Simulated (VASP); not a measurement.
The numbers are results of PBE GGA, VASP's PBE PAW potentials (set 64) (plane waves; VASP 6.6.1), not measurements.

Input for VASP

File KPOINTS:
```
Automatic mesh
0
Gamma
6 6 4
0 0 0
```

INCAR:
```
! general
SYSTEM   =  ZrSe2
PREC     =  Accurate
ENCUT    =  480
LREAL    =  .FALSE.   ! projection in real space or not
LASPH    =  .TRUE.   ! aspherical one-centre terms

! electronic loop
EDIFF    =  1E-7
NELM     =  100   ! most electronic steps
ALGO     =  Normal   ! blocked Davidson
LMAXMIX  =  4

! smearing
ISMEAR   =  0   ! Gaussian
SIGMA    =  0.05   ! width (eV)

! functional
GGA      =  PE

! ions
IBRION   =  2   ! conjugate gradients
NSW      =  40
ISIF     =  3   ! ions, shape and volume
EDIFFG   =  -0.01   ! ionic stop
PSTRESS  =  50   ! kbar

! output
LWAVE    =  .FALSE.
LCHARG   =  .FALSE.
```

POSCAR:
```
ZrSe2
1.0
  1.8492146387  -3.2029342296   0.0000000000
  1.8492146387   3.2029342296   0.0000000000
  0.0000000000   0.0000000000   5.8738370495
Zr Se
1 2
Cartesian
  3.6984292774   0.0000000000   0.0000000000
  1.8492146387   1.0676468785   1.6064361423
  1.8492146387  -1.0676468785   4.2674009072
```

POTCAR, in this order: Zr_sv Se (PBE.64 set). Program: vasp_std.

Output

OSZICAR:
```
       N       E                     dE             d eps       ncg     rms          rms(c)
DAV:   1     0.164528297498E+03    0.16453E+03   -0.11464E+04   768   0.130E+03
DAV:   2    -0.118527885119E+02   -0.17638E+03   -0.17387E+03  1008   0.301E+02
DAV:   3    -0.206425890707E+02   -0.87898E+01   -0.87656E+01  1360   0.620E+01
DAV:   4    -0.208435794043E+02   -0.20099E+00   -0.20096E+00  1016   0.784E+00
DAV:   5    -0.208474775834E+02   -0.38982E-02   -0.38981E-02  1248   0.835E-01    0.144E+01
DAV:   6    -0.194918290787E+02    0.13556E+01   -0.68980E+00   912   0.139E+01    0.601E+00
DAV:   7    -0.194225445161E+02    0.69285E-01   -0.54873E-01   936   0.431E+00    0.282E+00
DAV:   8    -0.194217384582E+02    0.80606E-03   -0.11368E-01  1048   0.212E+00    0.589E-01
DAV:   9    -0.194225500817E+02   -0.81162E-03   -0.16891E-02   928   0.984E-01    0.225E-01
DAV:  10    -0.194226442836E+02   -0.94202E-04   -0.22617E-03  1152   0.307E-01    0.920E-02
DAV:  11    -0.194226078816E+02    0.36402E-04   -0.47042E-04  1008   0.122E-01    0.294E-02
DAV:  12    -0.194226121011E+02   -0.42195E-05   -0.84199E-05   968   0.593E-02    0.481E-03
DAV:  13    -0.194226118347E+02    0.26639E-06   -0.80966E-06  1016   0.153E-02    0.351E-03
DAV:  14    -0.194226118084E+02    0.26305E-07   -0.12950E-06   992   0.670E-03    0.174E-03
DAV:  15    -0.194226119317E+02   -0.12329E-06   -0.37262E-07   792   0.311E-03    0.436E-04
DAV:  16    -0.194226119694E+02   -0.37698E-07   -0.25598E-08   520   0.119E-03
   1 F= -.17251178E+02 E0= -.17250718E+02  d E =-.172512E+02
```

**OUTCAR**
```
------------------------ aborting loop because EDIFF is reached ----------------------------------------
  FORCE on cell =-STRESS in cart. coord.  units (eV):
  Direction    XX          YY          ZZ          XY          YZ          ZX
  --------------------------------------------------------------------------------------
  Total        2.1615752      2.1615759      2.1824103      0.0000000      0.0000000      0.0000000
  in kB       49.7729867     49.7730029     50.2527405      0.0000000      0.0000000      0.0000000
  external PRESSURE =      -0.0670900 kB  Pullay stress =      50.0000000 kB
  volume of cell :       69.58
      direct lattice vectors                 reciprocal lattice vectors
     1.849214639 -3.202934230  0.000000000     0.270385054 -0.156106858  0.000000000
     1.849214639  3.202934230  0.000000000     0.270385054  0.156106858  0.000000000
     0.000000000  0.000000000  5.873837049     0.000000000  0.000000000  0.170246466
  FREE ENERGIE OF THE ION-ELECTRON SYSTEM (eV)
  ---------------------------------------------------
  free  energy   TOTEN  =       -19.4226119694 eV

  energy  without entropy=      -19.4216918943  energy(sigma->0) =      -19.42215193
  enthalpy is  TOTEN    =       -17.2511778609 eV   P V=        2.1714341085

 reached required accuracy - stopping structural energy minimisation
```
(Selected blocks of OUTCAR.)

Without a dispersion term in the relaxation, distances and binding between the weakly bound layers, chains or molecules are unreliable, and so is what depends on them.

The compound is ZrSe2 in the 1T layered structure. It was relaxed first under an external pressure of 5 GPa. The k-mesh is coarse (spacing up to 0.33 per Å, 2π included), so the numbers may not be converged in it.
